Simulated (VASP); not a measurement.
All values below come from PBEsol GGA, VASP's PBE PAW potentials (set 64) (plane waves; VASP).

The input files of a VASP run:

KPOINTS:
```
Automatic mesh
0
Gamma
12 12 12
0 0 0
```

INCAR:
```
GGA = PS   ! PBEsol
ISMEAR = 1   ! Methfessel-Paxton
IBRION = 2
LREAL = .FALSE.   ! projection in real space or not
LCHARG = .FALSE.
ALGO = Normal
SYSTEM = Eu
ISIF = 3
SIGMA = 0.1
ENCUT = 480   ! plane-wave cut-off (eV)
NELM = 100   ! most electronic steps
EDIFF = 1E-7
PREC = Accurate
PSTRESS = 150   ! kbar
NSW = 40   ! most ionic steps
LASPH = .TRUE.   ! aspherical one-centre terms
LMAXMIX = 6   ! l cut-off of mixed one-centre charges
LWAVE = .FALSE.
EDIFFG = -0.01
```

File POSCAR:
```
Eu
1
   -1.7673035388     1.7673035388     1.7673035388
    1.7673035388    -1.7673035388     1.7673035388
    1.7673035388     1.7673035388    -1.7673035388
Eu
1
Direct
  1.0000000000   1.0000000000   1.0000000000
```

POTCAR, in this order: Eu_2 (PBE.64 set). Program: vasp_std.

The 4f electrons are frozen in the core of the lanthanide potential, so the 4f levels and their magnetism are missing.

Task: Predict the energy per atom (σ→0) and band gap (on the k-mesh).

Result: 
The energy per atom (σ→0) comes out as -1.548 eV/atom, the band gap (on the k-mesh) is none (metal, semimetal or under 0.01 eV) and the pressure is 15.06 GPa, close to the 150 kbar that PSTRESS sets.

File OSZICAR:
```
...
DAV:   5    -0.148303561877E+01   -0.62808E-06   -0.62810E-06  1432   0.202E-02    0.118E+01
DAV:   6    -0.151725191339E+01   -0.34216E-01   -0.26649E-02  1640   0.206E+00    0.683E+00
DAV:   7    -0.154782267634E+01   -0.30571E-01   -0.42512E-02  1632   0.257E+00    0.384E-01
DAV:   8    -0.154817891644E+01   -0.35624E-03   -0.10897E-03  1360   0.271E-01    0.604E-02
DAV:   9    -0.154817538284E+01    0.35336E-05   -0.21671E-05  1632   0.477E-02    0.116E-02
DAV:  10    -0.154817203415E+01    0.33487E-05   -0.26677E-06  1664   0.182E-02    0.260E-03
DAV:  11    -0.154817212435E+01   -0.90203E-07   -0.61945E-08   904   0.259E-03
   1 F= 0.51898795E+00 E0= 0.51919060E+00  d E =0.518988E+00
```

The crystal is elemental Eu, held in its ambient-pressure bcc structure, though real Eu is no longer bcc at this pressure. It was relaxed first under an external pressure of 15 GPa. With PSTRESS set, F and E0 in the last line of OSZICAR include the pressure–volume term, so they lie above the energy given as the result.
